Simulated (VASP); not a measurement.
Level of theory: r2SCAN meta-GGA, VASP's PBE PAW potentials (set 64) (plane waves; VASP 6.6.1). For the first row: Run with 400 eV cut-off, 14×14×14 Γ-centred mesh, tetrahedra with Blöchl corrections, potentials Si Ti_sv.

```csv
system,energy (eV/atom)
"TiSi (hypothetical rocksalt structure, relaxed, space group Fm-3m; real TiSi is orthorhombic)",-11.3264
Si (diamond),-8.7749
Ti (hcp),-12.9420
```

The references are the elements' solids at the same level; no temperature or zero-point terms are added.

Task: What is the formation energy per atom of TiSi in this hypothetical rocksalt structure?

Result: The references average (1×(-8.7749) + 1×(-12.9420))/2 = -10.8585 eV, so the formation energy is -11.3264 − (-10.8585) = -0.468 eV/atom.
